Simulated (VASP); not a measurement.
Method: PBE GGA, VASP's PBE PAW potentials (set 64) (plane waves; VASP).

Input for VASP

**KPOINTS**
```
K-points
0
Gamma
  7 7 4
0 0 0
```

### INCAR
```
! general
SYSTEM =PbI2
PREC   =Normal
ENCUT  =400
LREAL  =.False.
LASPH  =.True.

! electronic loop
EDIFF  =1E-5
NELM   =100
NELMIN =4
ALGO   =Fast
LMAXMIX=4

! smearing
ISMEAR =0
SIGMA  =0.05

! functional
GGA    =PE

! ions
IBRION =2
NSW    =20
ISIF   =2
EDIFFG =-0.03

! output
LWAVE  =.False.
LCHARG =.False.
```

### POSCAR
```
PbI2
1.0
  4.6772118460   0.0000000000   0.0000000000
 -2.3386059230   4.0505844482   0.0000000000
  0.0000000000   0.0000000000   7.5425842221
Pb I
1 2
Cartesian
  0.0000000000   0.0000000000   0.0000000000
 -0.0000023386   2.7003909823   2.0214125715
  2.3386082616   1.3501934659   5.5211716506
```

POTCAR, in this order: Pb_d I (PBE.64 set). Program: vasp_std.

Output of the run:

**OUTCAR**
```
 ion  position               nearest neighbor table
   1  0.000  0.000  0.000-   2 3.37   3 3.37   3 3.37   2 3.37   3 3.37   2 3.37
   2  0.333  0.667  0.268-   1 3.37   1 3.37   1 3.37
   3  0.667  0.333  0.732-   1 3.37   1 3.37   1 3.37
  LATTYP: Found a hexagonal cell.
 ALAT       =     4.6772118460
 C/A-ratio  =     1.6126240312
 Subroutine PRICEL returns:
 Original cell was already a primitive cell.
 Subroutine GETGRP returns: Found 12 space group operations
The static configuration has the point symmetry D_3d.
The dynamic configuration has the point symmetry D_3d.
 Subroutine INISYM returns: Found 12 space group operations
 Subroutine IBZKPT returns following result:
 Found     28 irreducible k-points:

 Following reciprocal coordinates:
            Coordinates               Weight
  0.000000  0.000000  0.000000      1.000000
  0.142857  0.000000  0.000000      6.000000
  0.285714  0.000000  0.000000      6.000000
  0.428571  0.000000  0.000000      6.000000
  0.142857  0.142857  0.000000      6.000000
  0.285714  0.142857  0.000000     12.000000
  0.428571  0.142857  0.000000      6.000000
  0.285714  0.285714  0.000000      6.000000
  0.000000  0.000000  0.250000      2.000000
  0.142857  0.000000  0.250000      6.000000
  0.000000  0.142857  0.250000      6.000000
  0.285714  0.000000  0.250000      6.000000
  0.000000  0.285714  0.250000      6.000000
  0.428571  0.000000  0.250000      6.000000
  0.000000  0.428571  0.250000      6.000000
  0.142857  0.142857  0.250000     12.000000
  0.285714  0.142857  0.250000     12.000000
 -0.142857  0.428571  0.250000     12.000000
  0.428571  0.142857  0.250000     12.000000
  0.285714  0.285714  0.250000     12.000000
  0.000000  0.000000  0.500000      1.000000
  0.142857  0.000000  0.500000      6.000000
  0.285714  0.000000  0.500000      6.000000
  0.428571  0.000000  0.500000      6.000000
  0.142857  0.142857  0.500000      6.000000
  0.285714  0.142857  0.500000     12.000000
  0.428571  0.142857  0.500000      6.000000
  0.285714  0.285714  0.500000      6.000000
   k-points           NKPTS =     28   k-points in BZ     NKDIM =     28   number of bands    NBANDS=     18
   number of dos      NEDOS =    301   number of ions     NIONS =      3
   total plane-waves  NPLWV =  23040
   dimension x,y,z NGX =    24 NGY =   24 NGZ =   40
   dimension x,y,z NGXF=    48 NGYF=   48 NGZF=   80
   ions per type =               1   2
   PREC   = normal    normal or accurate (medium, high low for compatibility)
   ISTART =      0    job   : 0-new  1-cont  2-samecut
   ICHARG =      2    charge: 1-file 2-atom 10-const
   ISPIN  =      1    spin polarized calculation?
   LNONCOLLINEAR =      F non collinear calculations
   LSORBIT =      F    spin-orbit coupling
   INIWAV =      1    electr: 0-lowe 1-rand  2-diag
   ENCUT  =  400.0 eV  29.40 Ry    5.42 a.u.   7.63  7.63 12.30*2*pi/ulx,y,z
   NELM   =    100;   NELMIN=  4; NELMDL= -5     # of ELM steps
   EDIFF  = 0.1E-04   stopping-criterion for ELM
   LREAL  =      F    real-space projection
   NLSPLINE    = F    spline interpolate recip. space projectors
   LMAXMIX     =    4 max onsite mixed and CHGCAR
   VOSKOWN=      0    Vosko Wilk Nusair interpolation
   EDIFFG = -.3E-01   stopping-criterion for IOM
   NSW    =     20    number of steps for IOM
   NBLOCK =      1;   KBLOCK =     20    inner block; outer block
   IBRION =      2    ionic relax: 0-MD 1-quasi-New 2-CG
   NFREE  =      1    steps in history (QN), initial steepest desc. (CG)
   ISIF   =      2    stress and relaxation
   ISYM   =      2    0-nonsym 1-usesym 2-fastsym
   TEIN   =    0.0    initial temperature
   TEBEG  =    0.0;   TEEND  =   0.0 temperature during run
...
```

### OSZICAR
```
       N       E                     dE             d eps       ncg     rms          rms(c)
DAV:   1     0.216451678652E+03    0.21645E+03   -0.10214E+04  1008   0.109E+03
DAV:   2     0.103676633346E+02   -0.20608E+03   -0.20217E+03  1240   0.302E+02
DAV:   3    -0.825269262253E+01   -0.18620E+02   -0.18335E+02  1228   0.987E+01
DAV:   4    -0.884308255689E+01   -0.59039E+00   -0.58999E+00  1386   0.244E+01
DAV:   5    -0.885120712082E+01   -0.81246E-02   -0.81240E-02  1232   0.224E+00    0.298E+00
RMM:   6    -0.853902446440E+01    0.31218E+00   -0.37443E-01  1009   0.365E+00    0.198E+00
RMM:   7    -0.852902395640E+01    0.10001E-01   -0.21918E-01  1059   0.240E+00    0.109E+00
RMM:   8    -0.853341517686E+01   -0.43912E-02   -0.31557E-02  1068   0.236E+00    0.197E-01
RMM:   9    -0.853077174448E+01    0.26434E-02   -0.10454E-02  1084   0.927E-01    0.704E-02
RMM:  10    -0.853091325182E+01   -0.14151E-03   -0.17374E-03  1274   0.410E-01    0.437E-02
RMM:  11    -0.853094379572E+01   -0.30544E-04   -0.25719E-04  1091   0.131E-01    0.141E-02
RMM:  12    -0.853095147373E+01   -0.76780E-05   -0.66397E-05   890   0.683E-02
   1 F= -.85309515E+01 E0= -.85309515E+01  d E =-.853095E+01
       N       E                     dE             d eps       ncg     rms          rms(c)
DAV:   1    -0.855185530983E+01   -0.20912E-01   -0.99521E-01  1086   0.395E+00    0.366E-01
RMM:   2    -0.855485712960E+01   -0.30018E-02   -0.34689E-02  1070   0.104E+00    0.518E-02
RMM:   3    -0.855512176133E+01   -0.26463E-03   -0.41615E-03  1066   0.496E-01    0.967E-02
RMM:   4    -0.855511098215E+01    0.10779E-04   -0.59990E-04   981   0.195E-01    0.142E-02
RMM:   5    -0.855511928339E+01   -0.83012E-05   -0.10663E-04   967   0.939E-02    0.131E-02
RMM:   6    -0.855512122809E+01   -0.19447E-05   -0.14307E-05   643   0.334E-02
   2 F= -.85551212E+01 E0= -.85551212E+01  d E =-.241698E-01
       N       E                     dE             d eps       ncg     rms          rms(c)
DAV:   1    -0.857516621373E+01   -0.20047E-01   -0.89205E+00  1040   0.119E+01    0.122E+00
RMM:   2    -0.860261601169E+01   -0.27450E-01   -0.31827E-01  1090   0.313E+00    0.155E-01
RMM:   3    -0.860518124310E+01   -0.25652E-02   -0.38347E-02  1234   0.152E+00    0.311E-01
RMM:   4    -0.860503807141E+01    0.14317E-03   -0.46136E-03  1096   0.552E-01    0.110E-01
RMM:   5    -0.860511969112E+01   -0.81620E-04   -0.12529E-03  1060   0.264E-01    0.285E-02
RMM:   6    -0.860512947560E+01   -0.97845E-05   -0.14949E-04  1052   0.108E-01    0.169E-02
RMM:   7    -0.860513394087E+01   -0.44653E-05   -0.38972E-05   785   0.543E-02
   3 F= -.86051339E+01 E0= -.86051339E+01  d E =-.741825E-01
       N       E                     dE             d eps       ncg     rms          rms(c)
DAV:   1    -0.845837917824E+01    0.14675E+00   -0.35119E+01  1028   0.237E+01    0.318E+00
RMM:   2    -0.858495177131E+01   -0.12657E+00   -0.14562E+00  1069   0.641E+00    0.398E-01
RMM:   3    -0.859751255088E+01   -0.12561E-01   -0.16904E-01  1251   0.318E+00    0.769E-01
RMM:   4    -0.859771455298E+01   -0.20200E-03   -0.20518E-02  1153   0.118E+00    0.597E-01
RMM:   5    -0.859688979052E+01    0.82476E-03   -0.95787E-03  1030   0.634E-01    0.805E-02
RMM:   6    -0.859707281371E+01   -0.18302E-03   -0.17675E-03  1218   0.323E-01    0.989E-02
RMM:   7    -0.859700893583E+01    0.63878E-04   -0.67274E-04   899   0.145E-01    0.537E-02
RMM:   8    -0.859700394308E+01    0.49928E-05   -0.77064E-05   968   0.868E-02
   4 F= -.85970039E+01 E0= -.85970039E+01  d E =-.660525E-01
       N       E                     dE             d eps       ncg     rms          rms(c)
DAV:   1    -0.857515638913E+01    0.21853E-01   -0.11353E+01  1008   0.136E+01    0.122E+00
RMM:   2    -0.861626690496E+01   -0.41111E-01   -0.46324E-01  1097   0.379E+00    0.213E-01
RMM:   3    -0.862010263229E+01   -0.38357E-02   -0.55987E-02  1196   0.182E+00    0.363E-01
RMM:   4    -0.862000528588E+01    0.97346E-04   -0.68257E-03  1150   0.691E-01    0.228E-01
RMM:   5    -0.861998203908E+01    0.23247E-04   -0.19195E-03  1093   0.330E-01    0.786E-02
RMM:   6    -0.861999244068E+01   -0.10402E-04   -0.24548E-04  1042   0.124E-01    0.276E-02
RMM:   7    -0.861999270350E+01   -0.26282E-06   -0.49424E-05   840   0.598E-02
   5 F= -.86199927E+01 E0= -.86199927E+01  d E =-.890412E-01
```

OUTCAR:
```
------------------------ aborting loop because EDIFF is reached ----------------------------------------
  FORCE on cell =-STRESS in cart. coord.  units (eV):
  Direction    XX          YY          ZZ          XY          YZ          ZX
  --------------------------------------------------------------------------------------
  Total       -0.0137523     -0.0137523      0.0440679      0.0000000      0.0000000      0.0000000
  in kB       -0.1541917     -0.1541917      0.4940919      0.0000000      0.0000000      0.0000000
  external PRESSURE =       0.0619028 kB  Pullay stress =       0.0000000 kB
  volume of cell :      142.90
      direct lattice vectors                 reciprocal lattice vectors
     4.677211846  0.000000000  0.000000000     0.213802589  0.123438977  0.000000000
    -2.338605923  4.050584448  0.000000000     0.000000000  0.246877954  0.000000000
     0.000000000  0.000000000  7.542584222     0.000000000  0.000000000  0.132580555
  FREE ENERGIE OF THE ION-ELECTRON SYSTEM (eV)
  ---------------------------------------------------
  free  energy   TOTEN  =        -8.6199927035 eV

  energy  without entropy=       -8.6199927035  energy(sigma->0) =       -8.61999270

 reached required accuracy - stopping structural energy minimisation
```
(Selected blocks of OUTCAR.)

CONTCAR:
```
PbI2
   1.00000000000000
     4.6772118459999996    0.0000000000000000    0.0000000000000000
    -2.3386059229999998    4.0505844482000004    0.0000000000000000
     0.0000000000000000    0.0000000000000000    7.5425842221000003
  Pb              I
     1     2
Direct
     0.0000000000000000    0.0000000000000000    0.0000000000000000
     0.3333330000000032    0.6666669999999968    0.2461231991647372
     0.6666669999999968    0.3333330000000032    0.7538768008352629
```

Without a dispersion term in the relaxation, distances and binding between the weakly bound layers, chains or molecules are unreliable, and so is what depends on them.

The compound is PbI2 in the 1T layered structure. This run relaxes the ions in a fixed cell. Symmetry was kept, so distortions that lower it aren't found.
